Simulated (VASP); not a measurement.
OSZICAR of a VASP run on BaTiO3 (space group Amm2):

OSZICAR:
```
       N       E                     dE             d eps       ncg     rms          rms(c)
DAV:   1     0.450695322026E+03    0.45070E+03   -0.20728E+04  1296   0.174E+03
DAV:   2    -0.242907708081E+01   -0.45312E+03   -0.44578E+03  1592   0.481E+02
DAV:   3    -0.485092538279E+02   -0.46080E+02   -0.45771E+02  1856   0.146E+02
DAV:   4    -0.505737754293E+02   -0.20645E+01   -0.20633E+01  1872   0.286E+01
DAV:   5    -0.506412732063E+02   -0.67498E-01   -0.67494E-01  1824   0.377E+00    0.239E+01
DAV:   6    -0.403195525163E+02    0.10322E+02   -0.77961E+01  2120   0.788E+01    0.105E+01
DAV:   7    -0.402539952768E+02    0.65557E-01   -0.14588E+01  1776   0.290E+01    0.699E+00
DAV:   8    -0.400416156886E+02    0.21238E+00   -0.96154E-01  1776   0.970E+00    0.315E+00
DAV:   9    -0.400734266783E+02   -0.31811E-01   -0.33410E-01  1864   0.488E+00    0.136E+00
DAV:  10    -0.400579654263E+02    0.15461E-01   -0.15765E-01  1784   0.413E+00    0.418E-01
DAV:  11    -0.400562020135E+02    0.17634E-02   -0.11674E-02  1624   0.738E-01    0.858E-02
DAV:  12    -0.400562136085E+02   -0.11595E-04   -0.52962E-04  1680   0.184E-01    0.456E-02
DAV:  13    -0.400561998460E+02    0.13763E-04   -0.24484E-04  1704   0.163E-01    0.139E-02
DAV:  14    -0.400562074976E+02   -0.76517E-05   -0.48352E-05  1880   0.501E-02    0.122E-02
DAV:  15    -0.400562067911E+02    0.70655E-06   -0.30508E-05  1768   0.474E-02    0.989E-03
DAV:  16    -0.400562059755E+02    0.81557E-06   -0.93178E-06  1528   0.273E-02
   1 F= -.40056206E+02 E0= -.40056206E+02  d E =-.400562E+02
       N       E                     dE             d eps       ncg     rms          rms(c)
DAV:   1    -0.400645874101E+02   -0.83806E-02   -0.39742E-01  1712   0.747E+00    0.844E-01
DAV:   2    -0.400571505420E+02    0.74369E-02   -0.37859E-02  1552   0.173E+00    0.314E-01
DAV:   3    -0.400559945271E+02    0.11560E-02   -0.96391E-03  1592   0.614E-01    0.778E-02
DAV:   4    -0.400560268704E+02   -0.32343E-04   -0.18718E-03  1872   0.243E-01    0.656E-02
DAV:   5    -0.400560634388E+02   -0.36568E-04   -0.15007E-04  2040   0.106E-01    0.444E-02
DAV:   6    -0.400561369454E+02   -0.73507E-04   -0.15291E-04  2048   0.660E-02    0.257E-02
DAV:   7    -0.400561502127E+02   -0.13267E-04   -0.41545E-05  1872   0.443E-02    0.289E-03
DAV:   8    -0.400561504049E+02   -0.19226E-06   -0.45405E-06  1456   0.111E-02
   2 F= -.40056150E+02 E0= -.40056150E+02  d E =0.555706E-04
       N       E                     dE             d eps       ncg     rms          rms(c)
DAV:   1    -0.400589211367E+02   -0.27709E-02   -0.10676E-01  1720   0.387E+00    0.438E-01
DAV:   2    -0.400569039016E+02    0.20172E-02   -0.10153E-02  1552   0.894E-01    0.162E-01
DAV:   3    -0.400565920724E+02    0.31183E-03   -0.24944E-03  1576   0.317E-01    0.374E-02
DAV:   4    -0.400566080652E+02   -0.15993E-04   -0.49666E-04  1888   0.123E-01    0.340E-02
DAV:   5    -0.400566194278E+02   -0.11363E-04   -0.40237E-05  2024   0.547E-02    0.226E-02
DAV:   6    -0.400566433741E+02   -0.23946E-04   -0.38812E-05  2024   0.336E-02    0.132E-02
DAV:   7    -0.400566509015E+02   -0.75275E-05   -0.12106E-05  1888   0.240E-02    0.143E-03
DAV:   8    -0.400566511778E+02   -0.27626E-06   -0.10497E-06   864   0.598E-03
   3 F= -.40056651E+02 E0= -.40056651E+02  d E =-.445202E-03
       N       E                     dE             d eps       ncg     rms          rms(c)
DAV:   1    -0.400567235399E+02   -0.72638E-04   -0.28078E-02  1296   0.149E+00    0.455E-02
DAV:   2    -0.400567745846E+02   -0.51045E-04   -0.86078E-04  1344   0.233E-01    0.288E-02
DAV:   3    -0.400567613678E+02    0.13217E-04   -0.51784E-05  1824   0.586E-02    0.138E-02
DAV:   4    -0.400567579042E+02    0.34636E-05   -0.14718E-05  1760   0.339E-02    0.487E-03
DAV:   5    -0.400567576587E+02    0.24551E-06   -0.24775E-06  1216   0.143E-02
   4 F= -.40056758E+02 E0= -.40056758E+02  d E =-.106481E-03
       N       E                     dE             d eps       ncg     rms          rms(c)
DAV:   1    -0.400567466715E+02    0.11233E-04   -0.49598E-02  1296   0.197E+00    0.606E-02
DAV:   2    -0.400568368261E+02   -0.90155E-04   -0.15200E-03  1336   0.310E-01    0.381E-02
DAV:   3    -0.400568138270E+02    0.22999E-04   -0.90742E-05  1808   0.776E-02    0.182E-02
DAV:   4    -0.400568078051E+02    0.60219E-05   -0.25781E-05  1760   0.450E-02    0.654E-03
DAV:   5    -0.400568074130E+02    0.39212E-06   -0.45533E-06  1464   0.190E-02
   5 F= -.40056807E+02 E0= -.40056807E+02  d E =-.156235E-03
```

Task: Which electronic solver shows in the log?

Result: It is blocked Davidson (ALGO = Normal, or the opening steps of other solvers). The INCAR had ALGO = Normal.

Task: Can the final energy be trusted as converged?

Result: The run converged. It stopped with EDIFF = 1E-6, NELM = 100, NSW = 60 and EDIFFG = -0.02 after 5 ionic steps (PBE GGA, plane waves, VASP's PBE PAW potentials (set 64)).

The structure comes from a computed database's BaTiO3 entry (Amm2); how it stands against other phases isn't given here. This run relaxes it. Symmetry was kept, so distortions that lower it aren't found. The start is the result of an earlier pass.
